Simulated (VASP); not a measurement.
Given:

```
CELL_PARAMETERS angstrom
      0.00000     2.02273     2.02273
      2.02273     0.00000     2.02273
      2.02273     2.02273     0.00000
ATOMIC_POSITIONS crystal
  Ag 0.00000 0.00000 0.00000
```

Method: PBEsol GGA, VASP's PBE PAW potentials (set 64) (plane waves; VASP). Run with 480 eV cut-off, 18×18×18 Γ-centred mesh, first-order Methfessel-Paxton smearing of 0.10 eV, potentials Ag.

Each row applies one change to this cell, which was relaxed at other settings and keeps the small stress of the first row; at a fixed cut-off the stress holds a Pulay part, so it need not integrate to ΔE exactly. Stress is in GPa, positive when the cell is compressed.

```
change                                    ΔE (meV/atom)    σxx    σyy    σzz  largest shear component, with its sign (GPa)  largest force (eV/Å)
----------------------------------------  -------------  -----  -----  -----  --------------------------------------------  --------------------
none                                                0.0   0.67   0.67   0.67                                          0.00                 0.000
biaxial strain of +0.5 % in the xy plane           -0.1  -0.58  -0.58  -0.40                                          0.00                 0.000
biaxial strain of -0.5 % in the xy plane            1.4   2.02   2.02   1.78                                          0.00                 0.000
biaxial strain of +1.0 % in the xy plane            1.1  -1.76  -1.76  -1.40                                          0.00                 0.000
biaxial strain of -1.0 % in the xy plane            4.2   3.49   3.49   2.91                                          0.00                 0.000
biaxial strain of +1.5 % in the xy plane            3.5  -2.88  -2.88  -2.32                                          0.00                 0.000
biaxial strain of -1.5 % in the xy plane            8.5   5.04   5.04   4.12                                          0.00                 0.000
biaxial strain of +2.0 % in the xy plane            7.1  -3.92  -3.92  -3.19                                          0.00                 0.000
biaxial strain of -2.0 % in the xy plane           14.5   6.61   6.61   5.51                                          0.00                 0.000
biaxial strain of +2.5 % in the xy plane           11.7  -4.90  -4.90  -4.01                                          0.00                 0.000
biaxial strain of -2.5 % in the xy plane           22.0   8.29   8.29   6.99                                          0.00                 0.000
biaxial strain of +3.0 % in the xy plane           17.4  -5.81  -5.81  -4.78                                          0.00                 0.000
biaxial strain of -3.0 % in the xy plane           31.2  10.14  10.14   8.47                                          0.00                 0.000
```

Failed runs are left out, and for metals the shear rows, which the mesh's noise covers.

The compound is Ag in the fcc structure.
